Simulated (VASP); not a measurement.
Method: exact exchange on PBE orbitals, VASP's PBE PAW potentials (set 64) (plane waves; VASP 6.6.1).

A VASP calculation is set up with these files.

INCAR:
```
AEXX = 1.0
AGGAC = 0.0
ALDAC = 0.0
ALGO = Eigenval
EDIFF = 1E-8
ENCUT = 500
GGA = PE
ISMEAR = 0
ISYM = 3
LASPH = .True.
LCHARG = .False.
LHFCALC = .True.
LREAL = .False.
LWAVE = .False.
NELM = 1
PREC = Normal
PRECFOCK = Normal
SIGMA = 0.01
SYSTEM = NaF
```

File POSCAR:
```
NaF
1
    0.0000000000     2.3454640000     2.3454640000
    2.3454640000     0.0000000000     2.3454640000
    2.3454640000     2.3454640000     0.0000000000
Na F
1 1
Direct
  0.0000000000   0.0000000000   0.0000000000
  0.5000000000   0.5000000000   0.5000000000
```

File KPOINTS:
```
Automatic mesh
0
Gamma
6 6 6
0 0 0
```

POTCAR, in this order: Na_sv_GW F_GW_new (PBE.64 set). Program: vasp_std. Read from the step before: WAVECAR.

What VASP printed:

### OSZICAR
```
       N       E                     dE             d eps       ncg     rms          rms(c)
EIG:   1    -0.186666789478E+02   -0.18667E+02    0.00000E+00     0   0.000E+00
   1 F= -.18666679E+02 E0= -.18666679E+02  d E =-.859290-140
```

File OUTCAR:
```
------------------------ aborting loop because EDIFF is reached ----------------------------------------
  volume of cell :       25.81
      direct lattice vectors                 reciprocal lattice vectors
     0.000000000  2.345464000  2.345464000    -0.213177435  0.213177435  0.213177435
     2.345464000  0.000000000  2.345464000     0.213177435 -0.213177435  0.213177435
     2.345464000  2.345464000  0.000000000     0.213177435  0.213177435 -0.213177435
  FREE ENERGIE OF THE ION-ELECTRON SYSTEM (eV)
  ---------------------------------------------------
  free  energy   TOTEN  =       -18.6666789478 eV

  energy  without entropy=      -18.6666789478  energy(sigma->0) =      -18.66667895

  exchange ACFDT corr.  =         0.00000000  see jH, gK, PRB 81, 115126
```
(Selected blocks of OUTCAR.)

The energy is the Hartree–Fock energy of fixed PBE orbitals, and holds no correlation energy.

The compound is NaF in the rock salt structure. This cell is one point of a volume scan, at 1.04 of the reference volume.
